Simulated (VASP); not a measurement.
All values below come from PBEsol GGA with spin-orbit coupling, VASP's PBE PAW potentials (set 64) (plane waves; VASP).

VASP input:

**INCAR**
```
! general
SYSTEM        = CaSn3
PREC          = Accurate
ENCUT         = 300
LREAL         = .FALSE.
LASPH         = .TRUE.

! electronic loop
EDIFF         = 1E-6
NELM          = 100
ALGO          = Normal
LMAXMIX       = 4

! smearing
ISMEAR        = -1
SIGMA         = 0.05

! functional
GGA           = PS
GGA_COMPAT    = .FALSE.

! spin
MAGMOM        = 12*0.0
LSORBIT       = .TRUE.
LNONCOLLINEAR = .TRUE.

! ions
ISIF          = 2

! output
LWAVE         = .FALSE.
LCHARG        = .FALSE.
LORBIT        = 11
```

**KPOINTS**
```
Automatic mesh
0
Gamma
5 5 5
0 0 0
```

### POSCAR
```
CaSn3
4.741670
  1.0000000000   0.0000000000   0.0000000000
  0.0000000000   1.0000000000   0.0000000000
  0.0000000000   0.0000000000   1.0000000000
Ca Sn
1 3
direct
  0.0000000000   0.0000000000   0.0000000000
  0.0000000000   0.5000000000   0.5000000000
  0.5000000000   0.0000000000   0.5000000000
  0.5000000000   0.5000000000   0.0000000000
```

POTCAR, in this order: Ca_sv Sn_d (PBE.64 set). Program: vasp_ncl.

What VASP printed:

File OSZICAR:
```
       N       E                     dE             d eps       ncg     rms          rms(c)
DAV:   1     0.518909847438E+03    0.51891E+03   -0.18761E+04  1258   0.179E+03
DAV:   2     0.596084229307E+02   -0.45930E+03   -0.45209E+03  1240   0.536E+02
DAV:   3    -0.118524072057E+02   -0.71461E+02   -0.70083E+02  1458   0.200E+02
DAV:   4    -0.165771663332E+02   -0.47248E+01   -0.46554E+01  1696   0.478E+01
DAV:   5    -0.168864108692E+02   -0.30924E+00   -0.30733E+00  2176   0.915E+00    0.446E+00
DAV:   6    -0.167375376745E+02    0.14887E+00   -0.40799E-01  1618   0.561E+00    0.257E+00
DAV:   7    -0.167178810576E+02    0.19657E-01   -0.11644E-01  1616   0.322E+00    0.118E+00
DAV:   8    -0.167155884507E+02    0.22926E-02   -0.12281E-02  1748   0.106E+00    0.457E-01
DAV:   9    -0.167139894829E+02    0.15990E-02   -0.55845E-03  1720   0.108E+00    0.545E-02
DAV:  10    -0.167140888320E+02   -0.99349E-04   -0.90619E-04  1608   0.259E-01    0.237E-02
DAV:  11    -0.167140944904E+02   -0.56584E-05   -0.88943E-05  1864   0.744E-02    0.130E-02
DAV:  12    -0.167140952448E+02   -0.75441E-06   -0.22096E-05  1456   0.479E-02    0.395E-03
DAV:  13    -0.167140947913E+02    0.45348E-06   -0.11097E-06  1160   0.825E-03
   1 F= -.16714095E+02 E0= -.16700231E+02  d E =-.277285E-01  mag=     0.0000     0.0000     0.0000
```

### OUTCAR
```
------------------------ aborting loop because EDIFF is reached ----------------------------------------
  FORCE on cell =-STRESS in cart. coord.  units (eV):
  Direction    XX          YY          ZZ          XY          YZ          ZX
  --------------------------------------------------------------------------------------
  Total       -1.4194827     -1.4194827     -1.4194827      0.0000000      0.0000000      0.0000000
  in kB      -21.3327439    -21.3327439    -21.3327439      0.0000000      0.0000000      0.0000000
  external PRESSURE =     -21.3327439 kB  Pullay stress =       0.0000000 kB
  volume of cell :      106.61
      direct lattice vectors                 reciprocal lattice vectors
     4.741670000  0.000000000  0.000000000     0.210896161  0.000000000  0.000000000
     0.000000000  4.741670000  0.000000000     0.000000000  0.210896161  0.000000000
     0.000000000  0.000000000  4.741670000     0.000000000  0.000000000  0.210896161
  FREE ENERGIE OF THE ION-ELECTRON SYSTEM (eV)
  ---------------------------------------------------
  free  energy   TOTEN  =       -16.7140947913 eV

  energy  without entropy=      -16.6863663102  energy(sigma->0) =      -16.70023055

 total charge

# of ion       s       p       d       tot
------------------------------------------
    1        2.035   5.834   0.306   8.175
    2        1.242   1.004   9.960  12.206
    3        1.242   1.004   9.960  12.206
    4        1.242   1.004   9.960  12.206
--------------------------------------------------
tot          5.760   8.846  30.187  44.793

 magnetization (x)

# of ion       s       p       d       tot
------------------------------------------
    1       -0.000   0.000   0.000  -0.000
    2       -0.000  -0.000  -0.000  -0.000
    3        0.000   0.000  -0.000  -0.000
    4        0.000   0.000  -0.000   0.000
--------------------------------------------------
tot         -0.000   0.000  -0.000  -0.000

 magnetization (y)

# of ion       s       p       d       tot
------------------------------------------
    1        0.000   0.000   0.000   0.000
    2        0.000  -0.000   0.000   0.000
    3       -0.000  -0.000  -0.000  -0.000
    4        0.000  -0.000  -0.000  -0.000
--------------------------------------------------
tot          0.000  -0.000  -0.000  -0.000

 magnetization (z)

# of ion       s       p       d       tot
------------------------------------------
    1        0.000   0.000   0.000   0.000
    2       -0.000   0.000  -0.000  -0.000
    3        0.000   0.000   0.000   0.000
    4        0.000   0.000  -0.000   0.000
--------------------------------------------------
tot          0.000   0.000  -0.000   0.000

 Ion:    1  E_soc:     -0.0066205

 Ion:    2  E_soc:     -0.1156615

 Ion:    3  E_soc:     -0.1156615

 Ion:    4  E_soc:     -0.1156615
```
(Selected blocks of OUTCAR.)

**OUTCAR**
```
 val. band max:        7.0391257405   @ k =   0.4000   0.2000   0.2000

 cond. band min:       7.1618909871   @ k =   0.4000   0.2000   0.0000


 Fermi energy:         7.0708130627

 k-point     1 :       0.0000    0.0000    0.0000
  band No.  band energies     occupation
      1     -33.8520      1.00000
      2     -33.8520      1.00000
      3     -15.2329      1.00000
      4     -15.2329      1.00000
      5     -14.8609      1.00000
      6     -14.8609      1.00000
      7     -14.8609      1.00000
      8     -14.8609      1.00000
      9     -14.8051      1.00000
     10     -14.8051      1.00000
     11     -14.8051      1.00000
     12     -14.8051      1.00000
     13     -14.7687      1.00000
     14     -14.7687      1.00000
     15     -14.7617      1.00000
     16     -14.7617      1.00000
     17     -14.7466      1.00000
     18     -14.7466      1.00000
     19     -14.7466      1.00000
     20     -14.7466      1.00000
     21     -13.7935      1.00000
     22     -13.7935      1.00000
     23     -13.7873      1.00000
     24     -13.7873      1.00000
     25     -13.7873      1.00000
     26     -13.7873      1.00000
     27     -13.7480      1.00000
     28     -13.7480      1.00000
     29     -13.7333      1.00000
     30     -13.7333      1.00000
     31     -13.7333      1.00000
     32     -13.7333      1.00000
     33     -13.6617      1.00000
     34     -13.6617      1.00000
     35     -13.6465      1.00000
     36     -13.6465      1.00000
     37     -13.6465      1.00000
     38     -13.6465      1.00000
     39      -3.3422      1.00000
     40      -3.3422      1.00000
     41       2.1275      1.00000
     42       2.1275      1.00000
     43       2.1275      1.00000
     44       2.1275      1.00000
     45       4.2021      1.00000
     46       4.2021      1.00000
     47       4.2021      1.00000
     48       4.2021      1.00000
     49       4.3770      1.00000
     50       4.3770      1.00000
     51       8.7415      0.00000
...
```

CaSn3 is a metal here: the "val. band max" and "cond. band min" lines give only the levels nearest the Fermi energy on this 5×5×5 mesh, not the edges of a gap.

At this cut-off the stress carries a Pulay error, which pulls relaxed volumes low.

The structure comes from a computed database's CaSn3 entry (Pm-3m); how it stands against other phases isn't given here. The cell was not relaxed at this level. The run is one of a series of settings (GGA_COMPAT = .FALSE., LNONCOLLINEAR = .TRUE., LSORBIT = .TRUE., MAGMOM = 0.0 0.0 0.0 0.0 0.0 0.0 0.0 0.0 0.0 0.0 0.0 0.0, program vasp_ncl against the base run), some of them coarse on purpose.
